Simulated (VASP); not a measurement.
# Si5Br in VASP: relaxation of the atoms with PBE+D3(BJ)

Aim: the relaxation of the atoms of Si5Br with PBE+D3(BJ).

Everything below comes from runs of VASP 6.6.1. Logs are shortened: lines on timing, memory, paths and dates and some standing lists are left out, and cuts for length are marked.

## Step 1: Starting point

The cell holds a slab with vacuum, 12 atoms: a = 3.832 Å, b = 3.832 Å, c = 31.799 Å, α = 90.00°, β = 90.00°, γ = 120.00°.

The cell was built by a generator and needn't be a form met in nature.

## Step 2: Relaxation of the atoms, PBE+D3(BJ)

INCAR

```
  PREC = Accurate
  ENCUT = 520
  EDIFF = 1E-6
  ISMEAR = 0
  SIGMA = 0.03
  LREAL = False
  LASPH = True
  NELM = 120
  ALGO = Fast
  ISIF = 2
  LWAVE = False
  LCHARG = False
  LDIPOL = True
  IDIPOL = 3
  DIPOL = 0.5 0.5 0.500
  GGA = PE
  IVDW = 12
  IBRION = 2
  NSW = 90
  EDIFFG = -0.01
  KPAR = 4
```

KPOINTS

```
regular mesh
0
Gamma
  8 8 1
```

POSCAR

```
Si5Br
1.0
    3.8324339100      0.0000000000      0.0000000000
   -1.9162169100      3.3189851700      0.0000000000
    0.0000000000      0.0000000000     31.7989309200
Si Br
10 2
Direct
    0.0000000000      0.0000000000      0.2908902800
    0.6666670000      0.3333330000      0.3154916100
    0.6666670000      0.3333330000      0.3892955900
    0.3333330000      0.6666670000      0.4138969200
    0.3333330000      0.6666670000      0.4877009000
    0.0000000000      0.0000000000      0.5123022300
    0.0000000000      0.0000000000      0.5861030800
    0.6666670000      0.3333330000      0.6107044100
    0.6666670000      0.3333330000      0.6845083900
    0.3333330000      0.6666670000      0.7091097200
    0.3333330000      0.6666670000      0.7798668100
    0.0000000000      0.0000000000      0.2201331900
```

Potentials or basis: VASP PAW PBE potentials, release 64 (Si, Br).

Command:

```
$ cat potpaw_PBE.64/Si/POTCAR potpaw_PBE.64/Br/POTCAR > POTCAR
$ mpirun -np 4 vasp_std > vasp.out
```

OUTCAR:

```text
PREC = Accurate
   ENCUT = 520
   EDIFF = 1E-6
   ISMEAR = 0
   LREAL = False
   LASPH = True
   NELM = 120
   ISIF = 2
   GGA = PE
   IVDW = 12
   IBRION = 2
   NSW = 90
   EDIFFG = -0.01
 IVDW          = 12

 ion  position               nearest neighbor table
   1  0.000  0.000  0.291-  12 2.25   2 2.35   2 2.35   2 2.35
   2  0.667  0.333  0.315-   1 2.35   1 2.35   1 2.35   3 2.35
   3  0.667  0.333  0.389-   4 2.35   4 2.35   4 2.35   2 2.35
   4  0.333  0.667  0.414-   3 2.35   3 2.35   3 2.35   5 2.35
   5  0.333  0.667  0.488-   6 2.35   6 2.35   6 2.35   4 2.35
   6  0.000  0.000  0.512-   7 2.35   5 2.35   5 2.35   5 2.35
   7  0.000  0.000  0.586-   6 2.35   8 2.35   8 2.35   8 2.35
   8  0.667  0.333  0.611-   7 2.35   7 2.35   7 2.35   9 2.35
   9  0.667  0.333  0.685-  10 2.35  10 2.35  10 2.35   8 2.35
  10  0.333  0.667  0.709-  11 2.25   9 2.35   9 2.35   9 2.35
  11  0.333  0.667  0.780-  10 2.25
  12  0.000  0.000  0.220-   1 2.25

  LATTYP: Found a hexagonal cell.
 ALAT       =     3.8324339100
 C/A-ratio  =     8.2973201017

  Lattice vectors:

 A1 = (   3.8324339100,   0.0000000000,   0.0000000000)
 A2 = (  -1.9162169100,   3.3189851700,   0.0000000000)
 A3 = (   0.0000000000,   0.0000000000,  31.7989309200)

Analysis of symmetry for initial positions (statically):
=====================================================================
 Subroutine PRICEL returns:
 Original cell was already a primitive cell.

 Routine SETGRP: Setting up the symmetry group for a
 hexagonal supercell.

 Subroutine GETGRP returns: Found 12 space group operations
 (whereof  6 operations were pure point group operations)
 out of a pool of 24 trial point group operations.

The static configuration has the point symmetry C_3v.
 The point group associated with its full space group is D_3d.

Analysis of symmetry for dynamics (positions and initial velocities):
=====================================================================
 Subroutine PRICEL returns:
 Original cell was already a primitive cell.

 Routine SETGRP: Setting up the symmetry group for a
 hexagonal supercell.

 Subroutine GETGRP returns: Found 12 space group operations
 (whereof  6 operations were pure point group operations)
 out of a pool of 24 trial point group operations.

The dynamic configuration has the point symmetry C_3v.
 The point group associated with its full space group is D_3d.

 Subroutine INISYM returns: Found 12 space group operations
 (whereof  6 operations are pure point group operations),
 and found     1 'primitive' translations

----------------------------------------------------------------------------------------

                                     Primitive cell

  volume of cell :     404.4758

  direct lattice vectors                    reciprocal lattice vectors
     3.832433910  0.000000000  0.000000000     0.260930788  0.150648455  0.000000000
    -1.916216910  3.318985170  0.000000000     0.000000000  0.301296917  0.000000000
     0.000000000  0.000000000 31.798930920     0.000000000  0.000000000  0.031447598

  length of vectors
     3.832433910  3.832433927 31.798930920     0.301296919  0.301296917  0.031447598

  position of ions in fractional coordinates (direct lattice)
     0.000000000  0.000000000  0.290890280
     0.666667000  0.333333000  0.315491610
     0.666667000  0.333333000  0.389295590
     0.333333000  0.666667000  0.413896920
     0.333333000  0.666667000  0.487700900
     0.000000000  0.000000000  0.512302230
     0.000000000  0.000000000  0.586103080
     0.666667000  0.333333000  0.610704410
     0.666667000  0.333333000  0.684508390
     0.333333000  0.666667000  0.709109720
     0.333333000  0.666667000  0.779866810
     0.000000000  0.000000000  0.220133190

  ion indices of the primitive-cell ions
   primitive index   ion index
                 1           1
                 2           2
                 3           3
                 4           4
                 5           5
                 6           6
                 7           7
                 8           8
                 9           9
                10          10
                11          11
                12          12

----------------------------------------------------------------------------------------

 KPOINTS: regular mesh

Automatic generation of k-mesh.
 Grid dimensions read from file:
 generate k-points for:    8    8    1

 Generating k-lattice:

  Cartesian coordinates                     Fractional coordinates (reciprocal lattice)
     0.032616348  0.018831057  0.000000000     0.125000000  0.000000000  0.000000000
     0.000000000  0.037662115  0.000000000     0.000000000  0.125000000  0.000000000
     0.000000000  0.000000000  0.031447598     0.000000000  0.000000000  1.000000000

  Length of vectors
     0.037662115  0.037662115  0.031447598

  Shift w.r.t. Gamma in fractional coordinates (k-lattice)
     0.000000000  0.000000000  0.000000000

 Subroutine IBZKPT returns following result:
 ===========================================

 Found     10 irreducible k-points:

 Following reciprocal coordinates:
            Coordinates               Weight
  0.000000  0.000000  0.000000      1.000000
  0.125000 -0.000000  0.000000      6.000000
  0.250000 -0.000000  0.000000      6.000000
  0.375000 -0.000000  0.000000      6.000000
  0.500000 -0.000000  0.000000      3.000000
  0.125000  0.125000  0.000000      6.000000
  0.250000  0.125000  0.000000     12.000000
  0.375000  0.125000  0.000000     12.000000
  0.250000  0.250000  0.000000      6.000000
  0.375000  0.250000  0.000000      6.000000
   k-points           NKPTS =     10   k-points in BZ     NKDIM =     10   number of bands    NBANDS=     34
   number of dos      NEDOS =    301   number of ions     NIONS =     12
   total plane-waves  NPLWV = 216000
   dimension x,y,z NGX =    30 NGY =   30 NGZ =  240
   dimension x,y,z NGXF=    60 NGYF=   60 NGZF=  480
   ions per type =              10   2
   NGX,Y,Z   is equivalent  to a cutoff of  13.01, 13.01, 12.55 a.u.
   NGXF,Y,Z  is equivalent  to a cutoff of  26.03, 26.03, 25.09 a.u.
 SYSTEM =  unknown system
   PREC   = accura    normal or accurate (medium, high low for compatibility)
   ISTART =      0    job   : 0-new  1-cont  2-samecut
   ICHARG =      2    charge: 1-file 2-atom 10-const
   ISPIN  =      1    spin polarized calculation?
   LNONCOLLINEAR =      F non collinear calculations
   LSORBIT =      F    spin-orbit coupling
   LASPH  =      T    aspherical Exc in radial PAW
   ENCUT  =  520.0 eV  38.22 Ry    6.18 a.u.   7.13  7.13 59.12*2*pi/ulx,y,z
   NELM   =    120;   NELMIN=  2; NELMDL= -5     # of ELM steps
   EDIFF  = 0.1E-05   stopping-criterion for ELM
   LREAL  =      F    real-space projection
   EDIFFG = -.1E-01   stopping-criterion for IOM
   NSW    =     90    number of steps for IOM
   IBRION =      2    ionic relax: 0-MD 1-quasi-New 2-CG
   NFREE  =      1    steps in history (QN), initial steepest desc. (CG)
   ISIF   =      2    stress and relaxation
   ISYM   =      2    0-nonsym 1-usesym 2-fastsym
   POTIM  = 0.5000    time-step for ionic-motion
   TEBEG  =    0.0;   TEEND  =   0.0 temperature during run
   PSTRESS=    0.0 pullay stress
   NELECT =      54.0000    total number of electrons
   NUPDOWN=      -1.0000    fix difference up-down
   EMIN   =  10.00;   EMAX   =-10.00  energy-range for DOS
   EFERMI =   0.00;   METHOD = LEGACY
   ISMEAR =     0;   SIGMA  =   0.03  broadening in eV -4-tet -1-fermi 0-gaus
   EFERMI_NEDOS =   21; number of points for ismear=-14 and -15
   IALGO  =     68    algorithm
   IMIX   =      4    mixing-type and parameters
     AMIX     =   0.40;   BMIX     =  1.00
     AMIX_MAG =   1.60;   BMIX_MAG =  1.00
  volume/ion in A,a.u.               =      33.71       227.46
  Fermi-wavevector in a.u.,A,eV,Ry     =   0.836711  1.581154  9.525229  0.700085
  Thomas-Fermi vector in A             =   1.950480
   LORBIT       =      0    0 simple, 1 ext, 2 COOP (PROOUT), +10 PAW based schemes
   GGA     = PE    functional components
   LHFCALC =     F    Hartree Fock is set to
   AEXX    =    0.0000 exact exchange contribution
   IVDW    =    12    specifies the selected vdW correction
   LEPSILON=     F    determine dielectric tensor
   LRPA    =     F    only Hartree local field effects (RPA)
 conjugate gradient relaxation of ions
 non-spin polarized calculation
 RMM-DIIS sequential band-by-band and
 Gauss-broadening in eV      SIGMA  =   0.03
  energy-cutoff  :      520.00
  volume of cell :      404.48
 maximum number of plane-waves:     10945
 NGX is ok and might be reduce to    30
   NGX = 15   NGY = 15   NGZ =119

--------------------------------------- Ionic step        1  -------------------------------------------

 number of electron      54.0000001 magnetization

 Free energy of the ion-electron system (eV)
  ---------------------------------------------------
  ext. energy  EPLUGINS =         0.00000000
  ---------------------------------------------------
  free energy    TOTEN  =       -59.18134162 eV

  energy without entropy =      -59.18134162  energy(sigma->0) =      -59.18134162

------------------------ aborting loop because EDIFF is reached ----------------------------------------

 Edisp (eV)   -3.36345

 E8    (eV) :    -1.4105

  FORCE on cell =-STRESS in cart. coord.  units (eV):
  Direction    XX          YY          ZZ          XY          YZ          ZX
  --------------------------------------------------------------------------------------
  -------------------------------------------------------------------------------------
  Total       1.07380     1.07380    -1.21689     0.00000     0.00000    -0.00000
  in kB       4.25346     4.25346    -4.82026     0.00000     0.00000    -0.00000
  external pressure =        1.23 kB  Pullay stress =        0.00 kB
[... 331 lines left out ...]
  energy  without entropy=      -62.5497723718  energy(sigma->0) =      -62.54977237

--------------------------------------- Ionic step        8  -------------------------------------------

 number of electron      53.9999999 magnetization

 dipolmoment           0.000000      0.000000     -0.000421 electrons x Angstroem

 Free energy of the ion-electron system (eV)
  ---------------------------------------------------
  ext. energy  EPLUGINS =         0.00000000
  ---------------------------------------------------
  free energy    TOTEN  =       -59.18358168 eV

  energy without entropy =      -59.18358168  energy(sigma->0) =      -59.18358168

 E-fermi :   1.3154     XC(G=0):  -6.1872

 val. band max:        1.1675685026   @ k =   0.0000   0.0000   0.0000
 cond. band min:       1.9175932655   @ k =   0.5000  -0.0000   0.0000
 fundamental gap:      0.7500247629
 Fermi energy:         1.3153737848

 k-point     1 :       0.0000    0.0000    0.0000
  band No.  band energies     occupation
      1     -14.0653      2.00000
      2     -14.0593      2.00000
      3     -10.7460      2.00000
      4     -10.3947      2.00000
      5      -9.8606      2.00000
      6      -9.2388      2.00000
[... 359 lines left out ...]
     33       4.6566      0.00000
     34       5.0954      0.00000

------------------------ aborting loop because EDIFF is reached ----------------------------------------

 vacuum level on the upper side and lower side of the slab       (xc-potential included)        -0.012        -0.006

 Edisp (eV)   -3.36626

 E8    (eV) :    -1.4118

  FORCE on cell =-STRESS in cart. coord.  units (eV):
  Direction    XX          YY          ZZ          XY          YZ          ZX
  --------------------------------------------------------------------------------------
  -------------------------------------------------------------------------------------
  Total       1.16587     1.16587    -0.31558     0.00000    -0.00000     0.00000
  in kB       4.61815     4.61815    -1.25005     0.00000    -0.00000     0.00000
  external pressure =        2.66 kB  Pullay stress =        0.00 kB
[... 27 lines left out ...]
  FREE ENERGIE OF THE ION-ELECTRON SYSTEM (eV)
  ---------------------------------------------------
  free  energy   TOTEN  =       -62.5498417515 eV

  energy  without entropy=      -62.5498417515  energy(sigma->0) =      -62.54984175

 reached required accuracy - stopping structural energy minimisation

 vacuum level on the upper side and lower side of the slab         6.457         6.463
```

Run time: 4.7 min. Hardware: 4 MPI ranks of Intel Xeon Platinum 8259CL at 2.50GHz (Skylake/Cascade Lake), shared host; peak memory 0.62 GiB.

What came out:

```yaml
Free_energy: -62.5498 eV
Energy_gained_by_relaxing: 0.4 meV/atom
Ionic_steps: 8
Largest_force_after_relaxing: 0.009 eV/Å
Band_gap_on_the_k_mesh: 0.75 eV, indirect (least direct gap 1.56 eV)
Dispersion_energy_per_atom: -0.281 eV
```

Forces on the atoms (eV/Å):
```
Si   0.000  0.000  0.006
Si   0.000  0.000  0.004
Si   0.000  0.000  0.009
Si   0.000  0.000  0.000
Si   0.000  0.000 -0.006
Si   0.000  0.000  0.006
Si   0.000  0.000  0.000
Si   0.000  0.000 -0.009
Si   0.000  0.000 -0.004
Si   0.000  0.000 -0.006
Br   0.000  0.000 -0.005
Br   0.000  0.000  0.005
```

The path:
```csv
step,energy change (eV),largest force (eV/Å),pressure (GPa)
1,0.0000,0.2271,0.12
2,-0.0039,0.0919,0.23
3,-0.0039,0.0845,0.22
4,-0.0047,0.0354,0.24
5,-0.0048,0.0310,0.24
6,-0.0050,0.0176,0.25
7,-0.0050,0.0169,0.26
8,-0.0051,0.0093,0.27
```

Final structure:
```yaml
crystal:
  lattice:
    - [3.83243, 0.00000, 0.00000]
    - [-1.91622, 3.31899, 0.00000]
    - [0.00000, 0.00000, 31.79893]
  atoms:
    - { symbol: Si, position: [0.00000, 0.00000, 0.29098] }
    - { symbol: Si, position: [0.66667, 0.33333, 0.31518] }
    - { symbol: Si, position: [0.66667, 0.33333, 0.38912] }
    - { symbol: Si, position: [0.33333, 0.66667, 0.41383] }
    - { symbol: Si, position: [0.33333, 0.66667, 0.48769] }
    - { symbol: Si, position: [0.00000, 0.00000, 0.51232] }
    - { symbol: Si, position: [0.00000, 0.00000, 0.58617] }
    - { symbol: Si, position: [0.66667, 0.33333, 0.61088] }
    - { symbol: Si, position: [0.66667, 0.33333, 0.68482] }
    - { symbol: Si, position: [0.33333, 0.66667, 0.70902] }
    - { symbol: Br, position: [0.33333, 0.66667, 0.77933] }
    - { symbol: Br, position: [0.00000, 0.00000, 0.22067] }
```

A hybrid or GW would open this gap; PBE tends to underestimate it.
